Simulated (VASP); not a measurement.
Calculation: PBE GGA + U (Dudarev), VASP's PBE PAW potentials (set 64) (plane waves; VASP).

VASP ran on this input.

INCAR:
```
ALGO=Normal
EDIFF=1E-6
ENCUT=300
GGA=PE
ISIF=2
ISMEAR=0
LASPH=.True.
LCHARG=.False.
LDAU=.True.
LDAUJ=0 0
LDAUL=2 -1
LDAUTYPE=2
LDAUU=7.0 0
LMAXMIX=6
LREAL=.False.
LWAVE=.False.
NELM=100
PREC=Accurate
SIGMA=0.272
SYSTEM=WS2
```

KPOINTS:
```
K-points
0
gamma
  8 8 8
```

### POSCAR
```
WS2
4.2620450
  0.0000000000   0.7071067997   0.7071067997
  0.7071067997   0.0000000000   0.7071067997
  0.7071067997   0.7071067997   0.0000000000
W S
1 2
Cartesian
  0.0000000000   0.0000000000   0.0000000000
  0.3535533998   0.3535533998   0.3535533998
  1.0606601995   1.0606601995   1.0606601995
```

POTCAR, in this order: W_sv S (PBE.64 set). Program: vasp_std.

The run wrote:

### OSZICAR
```
       N       E                     dE             d eps       ncg     rms          rms(c)
DAV:   1     0.143969328002E+03    0.14397E+03   -0.98690E+03  1003   0.103E+03
DAV:   2    -0.943020792017E+01   -0.15340E+03   -0.15116E+03  1193   0.291E+02
DAV:   3    -0.161412566993E+02   -0.67110E+01   -0.65854E+01  1287   0.584E+01
DAV:   4    -0.162368791439E+02   -0.95622E-01   -0.95156E-01  1315   0.715E+00
DAV:   5    -0.162381697930E+02   -0.12906E-02   -0.12896E-02  1333   0.847E-01    0.178E+01
DAV:   6    -0.137284852227E+02    0.25097E+01   -0.18342E+01  1229   0.261E+01    0.785E+00
DAV:   7    -0.136240482024E+02    0.10444E+00   -0.16262E+00  1190   0.734E+00    0.518E+00
DAV:   8    -0.136374062530E+02   -0.13358E-01   -0.56311E-01  1065   0.453E+00    0.130E+00
DAV:   9    -0.136112110450E+02    0.26195E-01   -0.15805E-01  1190   0.242E+00    0.278E-01
DAV:  10    -0.136175404938E+02   -0.63294E-02   -0.14196E-02  1330   0.635E-01    0.232E-01
DAV:  11    -0.136193256968E+02   -0.17852E-02   -0.28892E-03  1145   0.229E-01    0.135E-01
DAV:  12    -0.136199811583E+02   -0.65546E-03   -0.50798E-03  1208   0.346E-01    0.741E-02
DAV:  13    -0.136201250697E+02   -0.14391E-03   -0.67092E-04  1292   0.107E-01    0.218E-02
DAV:  14    -0.136201394919E+02   -0.14422E-04   -0.77653E-05  1258   0.438E-02    0.151E-02
DAV:  15    -0.136201399516E+02   -0.45971E-06   -0.37723E-06  1200   0.110E-02
   1 F= -.13620140E+02 E0= -.13526855E+02  d E =-.186569E+00
```

OUTCAR:
```
------------------------ aborting loop because EDIFF is reached ----------------------------------------
  FORCE on cell =-STRESS in cart. coord.  units (eV):
  Direction    XX          YY          ZZ          XY          YZ          ZX
  --------------------------------------------------------------------------------------
  Total       -1.4003706     -1.4003706     -1.4003706     -0.0000000     -0.0000000      0.0000000
  in kB      -40.9840091    -40.9840091    -40.9840091     -0.0000000     -0.0000000      0.0000000
  external PRESSURE =     -40.9840091 kB  Pullay stress =       0.0000000 kB
  volume of cell :       54.74
      direct lattice vectors                 reciprocal lattice vectors
     0.000000000  3.013721000  3.013721000    -0.165907859  0.165907859  0.165907859
     3.013721000  0.000000000  3.013721000     0.165907859 -0.165907859  0.165907859
     3.013721000  3.013721000  0.000000000     0.165907859  0.165907859 -0.165907859
 POSITION                                       TOTAL-FORCE (eV/Angst)
 -----------------------------------------------------------------------------------
      0.00000      0.00000      0.00000        -0.000000      0.000000      0.000000
      1.50686      1.50686      1.50686         0.000000     -0.000000      0.000000
      4.52058      4.52058      4.52058        -0.000000     -0.000000     -0.000000
 -----------------------------------------------------------------------------------
    total drift:                               -0.000000      0.000000      0.000000
  FREE ENERGIE OF THE ION-ELECTRON SYSTEM (eV)
  ---------------------------------------------------
  free  energy   TOTEN  =       -13.6201399516 eV

  energy  without entropy=      -13.4335710298  energy(sigma->0) =      -13.52685549
```
(Selected blocks of OUTCAR.)

### OUTCAR
```
 val. band max:        7.3480333891   @ k =   0.5000   0.2500   0.0000

 cond. band min:       7.3719384756   @ k =  -0.3750   0.2500   0.1250


 Fermi energy:         7.3583925472

 k-point     1 :       0.0000    0.0000    0.0000
  band No.  band energies     occupation
      1     -68.2621      2.00000
      2     -32.3334      2.00000
      3     -32.3334      2.00000
      4     -32.3334      2.00000
      5      -7.8666      2.00000
      6      -3.5868      2.00000
      7       1.7364      2.00000
      8       1.7364      2.00000
      9       1.7364      2.00000
     10       6.4573      2.00000
     11       6.4573      2.00000
     12       6.5693      1.99996
     13       6.5693      1.99996
     14       6.5693      1.99996
     15      11.7919      0.00000
     16      11.9025      0.00000
     17      11.9025      0.00000

 k-point     2 :       0.1250    0.0000    0.0000
  band No.  band energies     occupation
      1     -68.2620      2.00000
      2     -32.3359      2.00000
      3     -32.3337      2.00000
      4     -32.3337      2.00000
      5      -7.7146      2.00000
      6      -3.8557      2.00000
      7       1.8395      2.00000
      8       1.8395      2.00000
      9       2.1423      2.00000
     10       5.6167      2.00000
     11       5.6167      2.00000
     12       5.9210      2.00000
     13       7.3100      1.19868
     14       7.3100      1.19867
     15      10.5364      0.00000
     16      11.4981      0.00000
     17      11.4981      0.00000

 k-point     3 :       0.2500    0.0000    0.0000
  band No.  band energies     occupation
      1     -68.2618      2.00000
      2     -32.3416      2.00000
      3     -32.3346      2.00000
      4     -32.3346      2.00000
      5      -7.2875      2.00000
      6      -4.4583      2.00000
      7       2.1118      2.00000
      8       2.1118      2.00000
      9       3.0110      2.00000
     10       4.6596      2.00000
     11       4.8851      2.00000
...
```

At this cut-off the stress carries a Pulay error, which pulls relaxed volumes low. Unless said otherwise, spin-orbit coupling is left out, though it shifts the bands of the heavy elements here.

The structure was generated: WS2 was put into an ordered model structure, which need not be its known phase. The cell was not relaxed at this level. The run is one of a series of settings (LDAU = .TRUE., LDAUJ = 0 0, LDAUL = 2 -1, LDAUTYPE = 2, LDAUU = 7.0 0 against the base run), some of them coarse on purpose. The run was not spin-polarised, so no magnetic state was tried, though a U this large on a partly filled d shell favours one. The result is a metal: the printed band edges are only the levels next to the Fermi energy on this mesh, not a gap. A gapless solution with U can also be a metastable orbital state.
